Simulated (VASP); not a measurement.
All values below come from LDA (Ceperley-Alder, Perdew-Zunger), VASP's LDA PAW potentials (set 64) (plane waves; VASP 6.6.1).

VASP ran on this input.

File POSCAR:
```
ZnGeP2
1.0
 -2.6903035465   2.6903035465   5.3002762236
  2.6903035465  -2.6903035465   5.3002762236
  2.6903035465   2.6903035465  -5.3002762236
Zn Ge P
2 2 4
Cart
  0.0000000000   0.0000000000   0.0000000000
  0.0000000000   2.6903035465   2.6501381118
  0.0000000000   0.0000000000   5.3002762236
  2.6903035465   0.0000000000   2.6501381118
  1.3405888054   1.3451517733   6.6253452795
  1.3451517733  -1.3405888054   3.9752071677
  1.3497147411   1.3451517732   1.3250690559
  1.3451517733   4.0308923519  -1.3250690559
```

INCAR:
```
ALGO = Normal
CSHIFT = 0.1
EDIFF = 1E-7
ENCUT = 400
ISMEAR = 0
LASPH = T
LCHARG = F
LMAXMIX = 4
LOPTICS = T
LREAL = F
LWAVE = F
NBANDS = 129
NEDOS = 1001
NELM = 100
PREC = Accurate
SIGMA = 0.01
SYSTEM = ZnGeP2
```

File KPOINTS:
```
Automatic mesh
0
Gamma
11 11 11
0 0 0
```

POTCAR, in this order: Zn Ge_d P (LDA.64 set). Program: vasp_std.

Output

**OSZICAR**
```
       N       E                     dE             d eps       ncg     rms          rms(c)
DAV:   1     0.581006886021E+03    0.58101E+03   -0.17897E+04 47426   0.896E+02
DAV:   2     0.709123115107E+02   -0.51009E+03   -0.43276E+03 32524   0.294E+02
DAV:   3    -0.365348498545E+02   -0.10745E+03   -0.10358E+03 36954   0.760E+01
DAV:   4    -0.413398737646E+02   -0.48050E+01   -0.47792E+01 37341   0.174E+01
DAV:   5    -0.413908016634E+02   -0.50928E-01   -0.50916E-01 37544   0.189E+00    0.116E+01
DAV:   6    -0.402013683374E+02    0.11894E+01   -0.68517E-01 45480   0.128E+01    0.816E+00
DAV:   7    -0.399999554384E+02    0.20141E+00   -0.28329E-01 45864   0.317E+00    0.336E+00
DAV:   8    -0.399584465885E+02    0.41509E-01   -0.62502E-02 44184   0.158E+00    0.668E-01
DAV:   9    -0.399578091204E+02    0.63747E-03   -0.15827E-02 36872   0.269E-01    0.190E-01
DAV:  10    -0.399577173536E+02    0.91767E-04   -0.50517E-04 46344   0.725E-02    0.829E-02
DAV:  11    -0.399577297745E+02   -0.12421E-04   -0.74431E-05 46064   0.239E-02    0.372E-02
DAV:  12    -0.399577383114E+02   -0.85369E-05   -0.91755E-06 37536   0.102E-02    0.107E-02
DAV:  13    -0.399577378015E+02    0.50987E-06   -0.36187E-07 38336   0.268E-03    0.529E-03
DAV:  14    -0.399577378060E+02   -0.45129E-08   -0.31760E-07 35808   0.159E-03
   1 F= -.39957738E+02 E0= -.39957738E+02  d E =-.831204E-37
 imaginary and real dielectric function
```

OUTCAR:
```
------------------------ aborting loop because EDIFF is reached ----------------------------------------
  FORCE on cell =-STRESS in cart. coord.  units (eV):
  Direction    XX          YY          ZZ          XY          YZ          ZX
  --------------------------------------------------------------------------------------
  Total       -0.1421532     -0.1421532      0.0874762      0.0000000      0.0000000     -0.0000000
  in kB       -1.4842469     -1.4842469      0.9133549      0.0000000      0.0000000     -0.0000000
  external PRESSURE =      -0.6850463 kB  Pullay stress =       0.0000000 kB
  volume of cell :      153.45
      direct lattice vectors                 reciprocal lattice vectors
    -2.690303547  2.690303547  5.300276224     0.000000000  0.185852634  0.094334706
     2.690303547 -2.690303547  5.300276224     0.185852634  0.000000000  0.094334706
     2.690303547  2.690303547 -5.300276224     0.185852634  0.185852634  0.000000000
  FREE ENERGIE OF THE ION-ELECTRON SYSTEM (eV)
  ---------------------------------------------------
  free  energy   TOTEN  =       -39.9577378060 eV

  energy  without entropy=      -39.9577378060  energy(sigma->0) =      -39.95773781

 plasma frequency squared (from intraband transitions) (eV^2)
  --------------------------------------------------------------------------------------
       0.000       0.000       0.000
       0.000       0.000      -0.000
       0.000       0.000       0.000

 plasma frequency squared (from interband transitions, int dw w eps(2)(w)) (eV^2)
  --------------------------------------------------------------------------------------
     322.365       0.000       0.000      -0.000       0.000      -0.000
       0.000       0.000     322.365       0.000      -0.000      -0.000
       0.000       0.000      -0.000       0.000     322.445       0.000
```
(Selected blocks of OUTCAR.)

The dielectric response may not be converged in the k-mesh; for small gaps it tends to come out too large.

The compound is ZnGeP2 in the chalcopyrite structure. It was relaxed first.
